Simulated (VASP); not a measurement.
A convergence study with VASP on CeO2 (fluorite): one setting is varied, all else stays as given below, so the limit is that of these other settings. ε∞ is the independent-particle value.

```
CELL_PARAMETERS angstrom
      0.00000     2.70500     2.70500
      2.70500     0.00000     2.70500
      2.70500     2.70500     0.00000
ATOMIC_POSITIONS crystal
  Ce 0.00000 0.00000 0.00000
  O  0.25000 0.25000 0.25000
  O  0.75000 0.75000 0.75000
```

Method: PBEsol GGA, VASP's PBE PAW potentials (set 64) (plane waves; VASP). The tightest run used: 700 eV cut-off, 6×6×6 Γ-centred mesh, Gaussian smearing of 0.050 eV, potentials Ce O.

```
setting      mean ε∞  bands
-----------  -------  -----
NBANDS = 13     2.18     13
NBANDS = 14     2.80     14
NBANDS = 16     3.95     16
NBANDS = 20     5.85     20
```

Q: These are the cheaper rows. Estimate the results at NBANDS = 140, and how far the last row shown lies from them.

A: 
```json
[
 {"quantity": "mean ε∞", "tightest run": "8.05", "last row shown is off by": "-2.20"}
]
```

The compound is CeO2 in the fluorite structure. The cell was not relaxed at this level. The run is not spin-polarised, so no magnetic state was tried.
